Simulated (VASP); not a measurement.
All values below come from AM05 GGA, VASP's PBE PAW potentials (set 64) (plane waves; VASP).

VASP input:

KPOINTS:
```
Automatic mesh
0
Gamma
6 6 5
0 0 0
```

### POSCAR
```
SnO
1
    3.7731606806     0.0000000000     0.0000000000
    0.0000000000     3.7731606806     0.0000000000
    0.0000000000     0.0000000000     4.7937499603
Sn O
2 2
Direct
  0.5000000000   1.0000000000   0.7615127295
  0.0000000000   0.5000000000   0.2384872705
  0.5000000000   0.5000000000   0.0000000000
  0.0000000000   0.0000000000   0.0000000000
```

**INCAR**
```
NSW = 30   ! most ionic steps
ENCUT = 520
NELM = 100   ! most electronic steps
ALGO = Normal   ! blocked Davidson
ISIF = 4   ! ions and shape, fixed volume
EDIFF = 1E-7   ! SCF stop (eV)
LMAXMIX = 4
PREC = Accurate
SYSTEM = SnO
LASPH = .TRUE.   ! aspherical one-centre terms
LWAVE = .FALSE.
IBRION = 2   ! conjugate gradients
LCHARG = .FALSE.
EDIFFG = -0.01   ! ionic stop
ISMEAR = 0   ! Gaussian
GGA = AM
LREAL = .FALSE.
SIGMA = 0.05   ! width (eV)
```

POTCAR, in this order: Sn_d O (PBE.64 set). Program: vasp_std.

Without a dispersion term in the relaxation, distances and binding between the weakly bound layers, chains or molecules are unreliable, and so is what depends on them. Unless said otherwise, spin-orbit coupling is left out, though it shifts the bands of the heavy elements here.

Q: What does the run give for the energy per atom (σ→0), band gap (on the k-mesh)?

A: 
```yaml
energy per atom (σ→0): -561.1 kJ/mol of atoms
band gap (on the k-mesh): none (metal, semimetal or under 0.01 eV)
```

### OSZICAR
```
...
   6 F= -.23262758E+02 E0= -.23262479E+02  d E =-.238864E-02
       N       E                     dE             d eps       ncg     rms          rms(c)
DAV:   1    -0.232627499635E+02    0.83228E-05   -0.63668E-03  1736   0.506E-01    0.193E-02
DAV:   2    -0.232627662669E+02   -0.16303E-04   -0.19074E-04  2064   0.133E-01    0.830E-03
DAV:   3    -0.232627651779E+02    0.10890E-05   -0.26866E-06  1880   0.191E-02    0.489E-03
DAV:   4    -0.232627646914E+02    0.48647E-06   -0.61914E-07  1856   0.146E-02    0.108E-03
DAV:   5    -0.232627647132E+02   -0.21811E-07   -0.24297E-07  1040   0.517E-03
   7 F= -.23262765E+02 E0= -.23262488E+02  d E =-.641212E-05
```

The compound is SnO in the litharge structure. This cell is one point of a volume scan, at 0.97 of the reference volume. Symmetry was kept, so distortions that lower it aren't found.
